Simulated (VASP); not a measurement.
These are LDA (Ceperley-Alder, Perdew-Zunger), VASP's LDA PAW potentials (set 64) (plane waves; VASP 6.6.1) values and carry that method's errors.

The input files of a VASP run:

INCAR:
```
SYSTEM = Se
PREC = Accurate; ENCUT = 400; LREAL = .FALSE.
LASPH = .TRUE.
EDIFF = 1E-7; NELM = 100; ALGO = Normal
LMAXMIX = 4
ISMEAR = -5
ISIF = 2
LWAVE = .FALSE.; LCHARG = .TRUE.; LORBIT = 11
NEDOS = 601
```

### POSCAR
```
Se
1
    4.6803148731     0.0000000000     0.0000000000
    0.0000000000     7.2645994962     0.0000000000
    0.0000000000     0.0000000000     2.6642911431
Se
4
Direct
  0.6881323678   0.3932952810   0.2703353420
  0.3118676322   0.6067047190   0.2703353420
  0.1881323678   0.1067047190   0.7296646580
  0.8118676322   0.8932952810   0.7296646580
```

**KPOINTS**
```
Automatic
0
Gamma
  7 5 13
```

POTCAR, in this order: Se (LDA.64 set). Program: vasp_std.

Output of the run:

File OSZICAR:
```
       N       E                     dE             d eps       ncg     rms          rms(c)
DAV:   1     0.104818930628E+03    0.10482E+03   -0.89139E+03  2688   0.104E+03
DAV:   2    -0.102954159216E+02   -0.11511E+03   -0.11299E+03  3896   0.182E+02
DAV:   3    -0.160914212499E+02   -0.57960E+01   -0.57745E+01  3280   0.489E+01
DAV:   4    -0.161352258202E+02   -0.43805E-01   -0.43404E-01  3280   0.481E+00
DAV:   5    -0.161354850535E+02   -0.25923E-03   -0.26270E-03  3256   0.368E-01    0.849E+00
DAV:   6    -0.160674613319E+02    0.68024E-01   -0.46514E-02  2912   0.124E+00    0.515E+00
DAV:   7    -0.160454061653E+02    0.22055E-01   -0.68893E-02  3064   0.155E+00    0.211E-01
DAV:   8    -0.160440242674E+02    0.13819E-02   -0.79960E-03  2912   0.540E-01    0.850E-02
DAV:   9    -0.160440249726E+02   -0.70518E-06   -0.25991E-04  3128   0.106E-01    0.188E-02
DAV:  10    -0.160440057818E+02    0.19191E-04   -0.88503E-06  3440   0.189E-02    0.700E-03
DAV:  11    -0.160440032639E+02    0.25179E-05   -0.40664E-07  2840   0.428E-03    0.283E-03
DAV:  12    -0.160440050567E+02   -0.17928E-05   -0.78803E-08  1664   0.186E-03    0.384E-04
DAV:  13    -0.160440052541E+02   -0.19740E-06   -0.93308E-09  1576   0.739E-04    0.156E-04
DAV:  14    -0.160440052702E+02   -0.16133E-07   -0.19889E-09  1632   0.324E-04
   1 F= -.16044005E+02 E0= -.16044005E+02  d E =0.000000E+00
```

File OUTCAR:
```
------------------------ aborting loop because EDIFF is reached ----------------------------------------
  FORCE on cell =-STRESS in cart. coord.  units (eV):
  Direction    XX          YY          ZZ          XY          YZ          ZX
  --------------------------------------------------------------------------------------
  Total       -1.0987497     -0.4419436      2.6458078      0.0000000      0.0000000      0.0000000
  in kB      -19.4330487     -7.8164392     46.7951065      0.0000000      0.0000000      0.0000000
  external PRESSURE =       6.5152062 kB  Pullay stress =       0.0000000 kB
  volume of cell :       90.59
      direct lattice vectors                 reciprocal lattice vectors
     4.680314873  0.000000000  0.000000000     0.213660838  0.000000000  0.000000000
     0.000000000  7.264599496  0.000000000     0.000000000  0.137653838  0.000000000
     0.000000000  0.000000000  2.664291143     0.000000000  0.000000000  0.375334356
 POSITION                                       TOTAL-FORCE (eV/Angst)
 -----------------------------------------------------------------------------------
      3.22068      2.85713      0.72025         0.020146     -0.019460      0.005501
      1.45964      4.40747      0.72025        -0.020146      0.019460      0.005501
      0.88052      0.77517      1.94404         0.020146      0.019460     -0.005501
      3.79980      6.48943      1.94404        -0.020146     -0.019460     -0.005501
 -----------------------------------------------------------------------------------
    total drift:                                0.000000      0.000000      0.000000
  FREE ENERGIE OF THE ION-ELECTRON SYSTEM (eV)
  ---------------------------------------------------
  free  energy   TOTEN  =       -16.0440052702 eV

  energy  without entropy=      -16.0440052702  energy(sigma->0) =      -16.04400527

 total charge

# of ion       s       p       d       tot
------------------------------------------
    1        1.526   2.144   0.064   3.734
    2        1.526   2.144   0.064   3.734
    3        1.526   2.144   0.064   3.734
    4        1.526   2.144   0.064   3.734
--------------------------------------------------
tot          6.103   8.577   0.256  14.936
```
(Selected blocks of OUTCAR.)

For a metal the tetrahedron method with Blöchl corrections gives inexact stress and forces.

The structure comes from a computed database's Se entry (P2_12_12); how it stands against other phases isn't given here. A relaxation before this run changed the volume by -14 %, but the cell isn't fully relaxed: large stresses of opposite sign remain along x and z, and they partly cancel in the pressure.
